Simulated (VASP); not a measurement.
## LaSb under strain

How does the pressure of LaSb answer to a change of volume? The bands are shown for each cell. All runs use LDA. Left out of this account: at least 1 further run (self-consistent run: a reference on another mesh). The start is a cell from a database of measured crystal structures.

Program: VASP 6.6.1. Level of theory: LDA; plane waves and PAW (La, Sb). Results are calculated unless marked as measured.

This is a report of a sequence of runs, with most program output left out.

## (1) The starting structure

It takes space group Fm-3m (No. 225, cubic). The conventional cell has a = 6.490 Å, b = 6.490 Å, c = 6.490 Å, α = 90.00°, β = 90.00°, γ = 90.00°. La has 6 Sb at 3.25 Å nearest. Sb has 6 La at 3.25 Å nearest. Farther neighbours are not listed.

Coordinates:

```xyz
2
Lattice="0.0000 3.2450 3.2450 3.2450 0.0000 3.2450 3.2450 3.2450 0.0000" Properties=species:S:1:pos:R:3 pbc="T T T"
La    0.0000    0.0000    0.0000
Sb    3.2450    3.2450    3.2450
```

## (2) Bands, cell as listed

The mesh alone shows little of the dispersion and can miss band extrema, so KPOINTS_OPT adds a path through the symmetry points after the self-consistent cycle. LDA, the lowest rung, knows the local density alone.

INCAR

```
SYSTEM = LaSb
PREC = Accurate
ENCUT = 400
EDIFF = 1E-06
NELM = 100
ISMEAR = -1
SIGMA = 0.05
LREAL = .FALSE.
ALGO = Normal
GGA = CA
NBANDS = 20
LASPH = .TRUE.
LORBIT = 11
LWAVE = .FALSE.
LCHARG = .FALSE.
KPAR = 2
```

POSCAR

```
LaSb
1.0
    0.0000000000      3.2450000000      3.2450000000
    3.2450000000      0.0000000000      3.2450000000
    3.2450000000      3.2450000000      0.0000000000
La Sb
1 1
Direct
    0.0000000000      0.0000000000      0.0000000000
    0.5000000000      0.5000000000      0.5000000000
```

KPOINTS

```
Automatic mesh
0
Gamma
10 10 10
0 0 0
```

KPOINTS_OPT

```
Line mode
16
Line-mode
Reciprocal
  0.00000000   0.00000000   0.00000000 GAMMA
  0.50000000   0.00000000   0.50000000 X

  0.50000000   0.00000000   0.50000000 X
  0.50000000   0.25000000   0.75000000 W

  0.50000000   0.25000000   0.75000000 W
  0.37500000   0.37500000   0.75000000 K

  0.37500000   0.37500000   0.75000000 K
  0.00000000   0.00000000   0.00000000 GAMMA

  0.00000000   0.00000000   0.00000000 GAMMA
  0.50000000   0.50000000   0.50000000 L

  0.50000000   0.50000000   0.50000000 L
  0.62500000   0.25000000   0.62500000 U

  0.62500000   0.25000000   0.62500000 U
  0.50000000   0.25000000   0.75000000 W

  0.50000000   0.25000000   0.75000000 W
  0.50000000   0.50000000   0.50000000 L

  0.50000000   0.50000000   0.50000000 L
  0.37500000   0.37500000   0.75000000 K

  0.62500000   0.25000000   0.62500000 U
  0.50000000   0.00000000   0.50000000 X
```

The projector-augmented-wave data sets are La and Sb (LDA family, release 64).

Command:

```
mpirun -np 2 vasp_std
```

It took 33 s on 2 MPI ranks of Intel Xeon 6975P-C (Granite Rapids), shared host; peak memory 0.44 GiB; 62 s of CPU time.

Spin-orbit coupling is off here; it can split and shift levels that hold much weight on La and Sb by tenths of an eV or more. At this level the cell is under a tension of 2.3 GPa, so at these settings it is away from equilibrium.

This step gave:

| Item | Value |
| --- | --- |
| SCF cycles | 12 |
| electrons | 16 |
| bands | 20 |
| irreducible k-points | 47 |
| symmetry operations | 48 |
| free energy (TOTEN) | -12.89 eV |
| energy at zero smearing | -12.89 eV |
| Fermi energy | 6.518 eV |
| pressure | -2.261 GPa |
| metallic, judged on the points sampled | yes |

The electronic bands at the labelled points (eV, zero at the Fermi level; # counts the bands kept in this run):

| point | #1 | #2 | #3 | #4 | #5 | #6 | #7 | #8 |
| --- | --- | --- | --- | --- | --- | --- | --- | --- |
| Γ | -8.95 | 0.20 | 0.20 | 0.20 | 1.26 | 1.26 | 1.26 | 1.82 |
| 0.47 of the way | -8.43 | -2.01 | -0.30 | -0.30 | 0.38 | 1.93 | 1.93 | 1.98 |
| X | -8.39 | -1.46 | -0.26 | -0.26 | -0.26 | 1.99 | 2.02 | 2.06 |
| 0.53 of the way | -8.23 | -1.46 | -1.17 | -1.03 | 0.83 | 1.93 | 2.01 | 2.05 |
| W | -8.09 | -1.74 | -1.36 | -1.36 | 1.63 | 1.63 | 2.03 | 2.03 |
| 0.53 of the way | -8.11 | -1.79 | -1.43 | -1.14 | 1.23 | 1.85 | 2.00 | 2.04 |
| K | -8.11 | -1.83 | -1.45 | -0.98 | 0.99 | 1.95 | 1.96 | 2.05 |
| 0.47 of the way | -8.13 | -2.33 | -1.36 | -0.96 | 1.58 | 1.69 | 1.93 | 2.02 |
| Γ | -8.95 | 0.20 | 0.20 | 0.20 | 1.26 | 1.26 | 1.26 | 1.82 |
| 0.53 of the way | -8.29 | -1.98 | -1.05 | -1.05 | 1.39 | 1.76 | 1.76 | 2.09 |
| L | -7.63 | -3.22 | -1.62 | -1.62 | 1.72 | 1.93 | 1.93 | 2.11 |
| 0.47 of the way | -7.80 | -2.81 | -1.51 | -1.45 | 1.65 | 1.87 | 1.92 | 2.07 |
| U | -8.11 | -1.83 | -1.45 | -0.98 | 0.99 | 1.95 | 1.96 | 2.05 |
| 0.47 of the way | -8.11 | -1.79 | -1.43 | -1.14 | 1.23 | 1.85 | 2.00 | 2.04 |
| W | -8.09 | -1.74 | -1.36 | -1.36 | 1.63 | 1.63 | 2.03 | 2.03 |
| 0.47 of the way | -7.90 | -2.56 | -1.45 | -1.37 | 1.66 | 1.75 | 1.97 | 2.05 |
| L | -7.63 | -3.22 | -1.62 | -1.62 | 1.72 | 1.93 | 1.93 | 2.11 |
| 0.47 of the way | -7.80 | -2.81 | -1.51 | -1.45 | 1.65 | 1.87 | 1.92 | 2.07 |
| K | -8.11 | -1.83 | -1.45 | -0.98 | 0.99 | 1.95 | 1.96 | 2.05 |
| jump to U | -8.11 | -1.83 | -1.45 | -0.98 | 0.99 | 1.95 | 1.96 | 2.05 |
| 0.47 of the way | -8.30 | -1.46 | -1.06 | -0.54 | 0.38 | 1.97 | 2.00 | 2.05 |
| X | -8.39 | -1.46 | -0.26 | -0.26 | -0.26 | 1.99 | 2.02 | 2.06 |

Of the projections kept (La, Sb), the largest for each band there, as a share of the weight inside these atoms' spheres; weight between the spheres isn't counted:

| point | #1 | #2 | #3 | #4 | #5 | #6 | #7 | #8 |
| --- | --- | --- | --- | --- | --- | --- | --- | --- |
| Γ | Sb 0.94 | Sb 0.53 | Sb 0.53 | Sb 0.53 | La 0.94 | La 0.94 | La 0.94 | La 1.00 |
| X | Sb 0.93 | Sb 0.72 | La 0.93 | Sb 0.66 | Sb 0.66 | La 1.00 | La 0.99 | La 1.00 |
| W | Sb 0.91 | Sb 0.62 | Sb 0.62 | Sb 0.62 | La 0.95 | La 0.95 | La 1.00 | La 1.00 |
| K | Sb 0.91 | Sb 0.61 | Sb 0.67 | Sb 0.60 | La 0.88 | La 1.00 | La 0.99 | La 1.00 |
| Γ | Sb 0.94 | Sb 0.53 | Sb 0.53 | Sb 0.53 | La 0.94 | La 0.94 | La 0.94 | La 1.00 |
| L | Sb 0.88 | Sb 0.63 | Sb 0.55 | Sb 0.55 | La 0.99 | La 1.00 | La 1.00 | La 1.00 |

There is no gap at this level.

## (3) Bands, volume times 1.04

The cell is expanded evenly, with fractional positions held.

INCAR is that of step 2.

POSCAR

```
LaSb
1.0
    0.0000000000      3.2877022654      3.2877022654
    3.2877022654      0.0000000000      3.2877022654
    3.2877022654      3.2877022654      0.0000000000
La Sb
1 1
Direct
    0.0000000000      0.0000000000      0.0000000000
    0.5000000000      0.5000000000      0.5000000000
```

KPOINTS is that of step 2.

KPOINTS_OPT is that of step 2.

Command:

```
mpirun -np 2 vasp_std
```

Wall time 32 s (2 MPI ranks); peak memory 0.4 GiB.

Numbers from this step:

* free energy (TOTEN): -12.84 eV
* energy at zero smearing: -12.84 eV
* Fermi energy: 6.153 eV
* pressure: -4.108 GPa

Electronic bands along the path, in eV, zero at the Fermi level; # counts the bands kept in this run:

| point | #1 | #2 | #3 | #4 | #5 | #6 | #7 | #8 |
| --- | --- | --- | --- | --- | --- | --- | --- | --- |
| Γ | -8.86 | 0.17 | 0.17 | 0.17 | 1.26 | 1.26 | 1.26 | 1.71 |
| 0.53 of the way | -8.31 | -2.07 | -0.34 | -0.34 | 0.29 | 1.85 | 1.85 | 1.86 |
| X | -8.31 | -1.48 | -0.30 | -0.30 | -0.19 | 1.85 | 1.88 | 1.92 |
| 0.53 of the way | -8.17 | -1.47 | -1.15 | -1.01 | 0.82 | 1.81 | 1.88 | 1.91 |
| W | -8.05 | -1.69 | -1.35 | -1.35 | 1.55 | 1.55 | 1.89 | 1.89 |
| 0.47 of the way | -8.06 | -1.74 | -1.43 | -1.15 | 1.25 | 1.73 | 1.88 | 1.90 |
| K | -8.07 | -1.79 | -1.45 | -0.97 | 0.98 | 1.82 | 1.83 | 1.91 |
| 0.47 of the way | -8.11 | -2.27 | -1.30 | -0.94 | 1.50 | 1.62 | 1.81 | 1.90 |
| Γ | -8.86 | 0.17 | 0.17 | 0.17 | 1.26 | 1.26 | 1.26 | 1.71 |
| 0.47 of the way | -8.37 | -1.63 | -0.85 | -0.85 | 1.31 | 1.63 | 1.63 | 1.95 |
| L | -7.66 | -3.12 | -1.56 | -1.56 | 1.63 | 1.80 | 1.80 | 1.96 |
| 0.53 of the way | -7.84 | -2.63 | -1.46 | -1.35 | 1.53 | 1.76 | 1.80 | 1.93 |
| U | -8.07 | -1.79 | -1.45 | -0.97 | 0.98 | 1.82 | 1.83 | 1.91 |
| 0.47 of the way | -8.06 | -1.75 | -1.43 | -1.12 | 1.20 | 1.74 | 1.87 | 1.91 |
| W | -8.05 | -1.69 | -1.35 | -1.35 | 1.55 | 1.55 | 1.89 | 1.89 |
| 0.47 of the way | -7.88 | -2.49 | -1.42 | -1.33 | 1.58 | 1.66 | 1.84 | 1.92 |
| L | -7.66 | -3.12 | -1.56 | -1.56 | 1.63 | 1.80 | 1.80 | 1.96 |
| 0.47 of the way | -7.81 | -2.74 | -1.47 | -1.39 | 1.57 | 1.76 | 1.80 | 1.93 |
| K | -8.07 | -1.79 | -1.45 | -0.97 | 0.98 | 1.82 | 1.83 | 1.91 |
| jump to U | -8.07 | -1.79 | -1.45 | -0.97 | 0.98 | 1.82 | 1.83 | 1.91 |
| 0.47 of the way | -8.23 | -1.48 | -1.04 | -0.55 | 0.39 | 1.84 | 1.87 | 1.92 |
| X | -8.31 | -1.48 | -0.30 | -0.30 | -0.19 | 1.85 | 1.88 | 1.92 |

Of the projections kept (La, Sb), the largest for each band there, as a share of the weight inside these atoms' spheres; weight between the spheres isn't counted:

| point | #1 | #2 | #3 | #4 | #5 | #6 | #7 | #8 |
| --- | --- | --- | --- | --- | --- | --- | --- | --- |
| Γ | Sb 0.95 | Sb 0.53 | Sb 0.53 | Sb 0.53 | La 0.95 | La 0.95 | La 0.95 | La 1.00 |
| X | Sb 0.94 | Sb 0.74 | Sb 0.67 | Sb 0.67 | La 0.94 | La 1.00 | La 1.00 | La 1.00 |
| W | Sb 0.92 | Sb 0.62 | Sb 0.64 | Sb 0.64 | La 0.96 | La 0.96 | La 1.00 | La 1.00 |
| K | Sb 0.92 | Sb 0.62 | Sb 0.68 | Sb 0.61 | La 0.89 | La 1.00 | La 0.99 | La 1.00 |
| Γ | Sb 0.95 | Sb 0.53 | Sb 0.53 | Sb 0.53 | La 0.95 | La 0.95 | La 0.95 | La 1.00 |
| L | Sb 0.89 | Sb 0.64 | Sb 0.55 | Sb 0.55 | La 0.99 | La 1.00 | La 1.00 | La 1.00 |

 The pressure is -4.11 GPa.

Between step 2 and this run (cell volume +4.0 %) the value for the pressure moves from -2.26 GPa to -4.11 GPa.

## (4) Bands, volume times 1.08

INCAR is that of step 3.

POSCAR

```
LaSb
1.0
    0.0000000000      3.3293231682      3.3293231682
    3.3293231682      0.0000000000      3.3293231682
    3.3293231682      3.3293231682      0.0000000000
La Sb
1 1
Direct
    0.0000000000      0.0000000000      0.0000000000
    0.5000000000      0.5000000000      0.5000000000
```

KPOINTS is that of step 3.

KPOINTS_OPT is that of step 3.

Command:

```
mpirun -np 2 vasp_std
```

Run time: 25 s. Hardware: 2 MPI ranks; peak memory 0.42 GiB; 48 s of CPU time.

Numbers from this step:

```yaml
free_energy_toten: -12.75 eV
energy_at_zero_smearing: -12.75 eV
fermi_energy: 5.820 eV
pressure: -5.591 GPa
```

Electronic bands along the path, in eV, zero at the Fermi level; # counts the bands kept in this run:

| point | #1 | #2 | #3 | #4 | #5 | #6 | #7 | #8 |
| --- | --- | --- | --- | --- | --- | --- | --- | --- |
| Γ | -8.77 | 0.14 | 0.14 | 0.14 | 1.25 | 1.25 | 1.25 | 1.60 |
| 0.47 of the way | -8.33 | -1.91 | -0.32 | -0.32 | 0.45 | 1.70 | 1.70 | 1.75 |
| X | -8.24 | -1.50 | -0.33 | -0.33 | -0.13 | 1.72 | 1.75 | 1.78 |
| 0.53 of the way | -8.12 | -1.48 | -1.14 | -0.99 | 0.80 | 1.68 | 1.75 | 1.78 |
| W | -8.02 | -1.65 | -1.35 | -1.35 | 1.47 | 1.47 | 1.76 | 1.76 |
| 0.47 of the way | -8.03 | -1.71 | -1.43 | -1.14 | 1.20 | 1.62 | 1.74 | 1.77 |
| K | -8.03 | -1.76 | -1.46 | -0.96 | 0.96 | 1.70 | 1.71 | 1.78 |
| 0.47 of the way | -8.09 | -2.21 | -1.26 | -0.92 | 1.42 | 1.55 | 1.69 | 1.77 |
| Γ | -8.77 | 0.14 | 0.14 | 0.14 | 1.25 | 1.25 | 1.25 | 1.60 |
| 0.47 of the way | -8.33 | -1.61 | -0.83 | -0.83 | 1.26 | 1.55 | 1.55 | 1.81 |
| L | -7.69 | -3.03 | -1.50 | -1.50 | 1.53 | 1.68 | 1.68 | 1.82 |
| 0.47 of the way | -7.81 | -2.67 | -1.44 | -1.35 | 1.48 | 1.64 | 1.68 | 1.80 |
| U | -8.03 | -1.76 | -1.46 | -0.96 | 0.96 | 1.70 | 1.71 | 1.78 |
| 0.53 of the way | -8.03 | -1.71 | -1.43 | -1.14 | 1.20 | 1.62 | 1.74 | 1.77 |
| W | -8.02 | -1.65 | -1.35 | -1.35 | 1.47 | 1.47 | 1.76 | 1.76 |
| 0.53 of the way | -7.84 | -2.56 | -1.42 | -1.33 | 1.51 | 1.59 | 1.70 | 1.79 |
| L | -7.69 | -3.03 | -1.50 | -1.50 | 1.53 | 1.68 | 1.68 | 1.82 |
| 0.47 of the way | -7.81 | -2.67 | -1.44 | -1.35 | 1.48 | 1.64 | 1.68 | 1.80 |
| K | -8.03 | -1.76 | -1.46 | -0.96 | 0.96 | 1.70 | 1.71 | 1.78 |
| jump to U | -8.03 | -1.76 | -1.46 | -0.96 | 0.96 | 1.70 | 1.71 | 1.78 |
| 0.47 of the way | -8.17 | -1.49 | -1.03 | -0.57 | 0.40 | 1.72 | 1.74 | 1.78 |
| X | -8.24 | -1.50 | -0.33 | -0.33 | -0.13 | 1.72 | 1.75 | 1.78 |

Of the projections kept (La, Sb), the largest for each band there, as a share of the weight inside these atoms' spheres; weight between the spheres isn't counted:

| point | #1 | #2 | #3 | #4 | #5 | #6 | #7 | #8 |
| --- | --- | --- | --- | --- | --- | --- | --- | --- |
| Γ | Sb 0.95 | Sb 0.52 | Sb 0.52 | Sb 0.52 | La 0.95 | La 0.95 | La 0.95 | La 1.00 |
| X | Sb 0.94 | Sb 0.75 | Sb 0.67 | Sb 0.67 | La 0.94 | La 1.00 | La 1.00 | La 1.00 |
| W | Sb 0.93 | Sb 0.63 | Sb 0.65 | Sb 0.65 | La 0.97 | La 0.97 | La 1.00 | La 1.00 |
| K | Sb 0.93 | Sb 0.63 | Sb 0.69 | Sb 0.61 | La 0.91 | La 1.00 | La 0.99 | La 1.00 |
| Γ | Sb 0.95 | Sb 0.52 | Sb 0.52 | Sb 0.52 | La 0.95 | La 0.95 | La 0.95 | La 1.00 |
| L | Sb 0.91 | Sb 0.64 | Sb 0.56 | Sb 0.56 | La 0.99 | La 1.00 | La 1.00 | La 1.00 |

 The pressure is -5.59 GPa.

For the pressure, step 2 gave -2.26 GPa; this run, with cell volume +8.0 %, gives -5.59 GPa.

## (5) Bands, sheared, principal strains -1.5, +0.1, +1.4 %

The first cell is sheared at its own volume, which lowers its symmetry.

INCAR is that of step 4.

POSCAR

```
LaSb
1.0
    0.0433070000      3.2207170000      3.2279240000
    3.2515550000      0.0226420000      3.2485890000
    3.2909410000      3.2807680000     -0.0167440000
La Sb
1 1
Direct
    0.0000000000      0.0000000000      0.0000000000
    0.5000000000      0.5000000000      0.5000000000
```

KPOINTS is that of step 4.

KPOINTS_OPT

```
Line mode
16
Line-mode
Reciprocal
 -0.50000000  -0.50000000  -0.50000000 X
  0.00000000   0.00000000   0.00000000 GAMMA

  0.00000000   0.00000000   0.00000000 GAMMA
  0.00000000   0.00000000   0.50000000 Y

 -0.50000000  -0.50000000   0.00000000 L
  0.00000000   0.00000000   0.00000000 GAMMA

  0.00000000   0.00000000   0.00000000 GAMMA
  0.00000000   0.50000000   0.00000000 Z

 -0.50000000   0.00000000  -0.50000000 N
  0.00000000   0.00000000   0.00000000 GAMMA

  0.00000000   0.00000000   0.00000000 GAMMA
  0.00000000   0.50000000   0.50000000 M

 -0.50000000   0.00000000   0.00000000 R
  0.00000000   0.00000000   0.00000000 GAMMA
```

Command:

```
mpirun -np 2 vasp_std
```

Elapsed: 1.9 min, on 2 MPI ranks; peak memory 1.6 GiB.

The path and its labels are those of the sheared lattice, so a letter need not mean the same point as in the unstrained cell.

Numbers from this step:

```
irreducible k-points    : 504
symmetry operations     : 2
free energy (TOTEN)     : -12.89 eV
energy at zero smearing : -12.89 eV
Fermi energy            : 6.525 eV
pressure                : -2.274 GPa
```

Electronic bands along the path, in eV, zero at the Fermi level; # counts the bands kept in this run:

| point | #1 | #2 | #3 | #4 | #5 | #6 | #7 | #8 |
| --- | --- | --- | --- | --- | --- | --- | --- | --- |
| X | -7.65 | -3.23 | -1.67 | -1.53 | 1.71 | 1.91 | 1.93 | 2.09 |
| 0.47 of the way | -8.30 | -2.00 | -1.09 | -0.97 | 1.39 | 1.72 | 1.79 | 2.08 |
| Γ | -8.96 | 0.14 | 0.19 | 0.25 | 1.15 | 1.24 | 1.36 | 1.81 |
| 0.53 of the way | -8.30 | -2.02 | -1.05 | -0.96 | 1.39 | 1.74 | 1.80 | 2.08 |
| Y | -7.66 | -3.23 | -1.61 | -1.51 | 1.71 | 1.92 | 1.93 | 2.09 |
| jump to L | -8.39 | -1.47 | -0.34 | -0.27 | -0.19 | 1.98 | 2.01 | 2.05 |
| 0.47 of the way | -8.37 | -2.13 | -0.39 | -0.26 | 0.23 | 1.95 | 1.97 | 1.98 |
| Γ | -8.96 | 0.14 | 0.19 | 0.25 | 1.15 | 1.24 | 1.36 | 1.81 |
| 0.47 of the way | -8.43 | -1.66 | -0.97 | -0.85 | 1.34 | 1.62 | 1.71 | 2.08 |
| Z | -7.64 | -3.22 | -1.72 | -1.58 | 1.72 | 1.91 | 1.92 | 2.10 |
| jump to N | -8.39 | -1.46 | -0.28 | -0.27 | -0.27 | 1.98 | 2.01 | 2.05 |
| 0.47 of the way | -8.36 | -2.13 | -0.34 | -0.34 | 0.24 | 1.95 | 1.96 | 1.99 |
| Γ | -8.96 | 0.14 | 0.19 | 0.25 | 1.15 | 1.24 | 1.36 | 1.81 |
| 0.47 of the way | -8.44 | -2.01 | -0.33 | -0.27 | 0.37 | 1.91 | 1.93 | 1.98 |
| M | -8.39 | -1.48 | -0.30 | -0.27 | -0.23 | 1.98 | 2.01 | 2.05 |
| jump to R | -7.62 | -3.22 | -1.74 | -1.66 | 1.72 | 1.91 | 1.92 | 2.10 |
| 0.53 of the way | -8.42 | -1.63 | -0.98 | -0.91 | 1.34 | 1.62 | 1.68 | 2.08 |
| Γ | -8.96 | 0.14 | 0.19 | 0.25 | 1.15 | 1.24 | 1.36 | 1.81 |

Of the projections kept (La, Sb), the largest for each band there, as a share of the weight inside these atoms' spheres; weight between the spheres isn't counted:

| point | #1 | #2 | #3 | #4 | #5 | #6 | #7 | #8 |
| --- | --- | --- | --- | --- | --- | --- | --- | --- |
| X | Sb 0.88 | Sb 0.63 | Sb 0.55 | Sb 0.55 | La 0.99 | La 1.00 | La 1.00 | La 1.00 |
| Γ | Sb 0.94 | Sb 0.54 | Sb 0.53 | Sb 0.52 | La 0.94 | La 0.94 | La 0.95 | La 1.00 |
| Y | Sb 0.88 | Sb 0.63 | Sb 0.55 | Sb 0.55 | La 0.99 | La 1.00 | La 1.00 | La 1.00 |
| L | Sb 0.93 | Sb 0.72 | Sb 0.67 | La 0.93 | Sb 0.65 | La 1.00 | La 0.99 | La 1.00 |
| Γ | Sb 0.94 | Sb 0.54 | Sb 0.53 | Sb 0.52 | La 0.94 | La 0.94 | La 0.95 | La 1.00 |
| Z | Sb 0.88 | Sb 0.63 | Sb 0.55 | Sb 0.56 | La 0.99 | La 1.00 | La 1.00 | La 1.00 |

 The pressure is -2.27 GPa, and the symmetry operations fall from 48 to 2.

[end of part 1 of 2]

[Lines on the potential files, build, host, timing and source positions are cut from VASP's logs without a mark.]

[Logs are printed without paths, hosts, clocks, repeated set-up lines and the standing remarks that a program may print on its own settings, such as how far it seeks lower states.]

[Hosts, paths, dates, database ids (printed as entryN), source tags and the programs' standing remarks are cut or masked in the printed files.]

[A measured line is paired with the nearest computed mode of its activity, which favours agreement.]

[In band tables of VASP the shares of atoms and orbitals are scaled to a sum of 1 inside the atoms' spheres.]
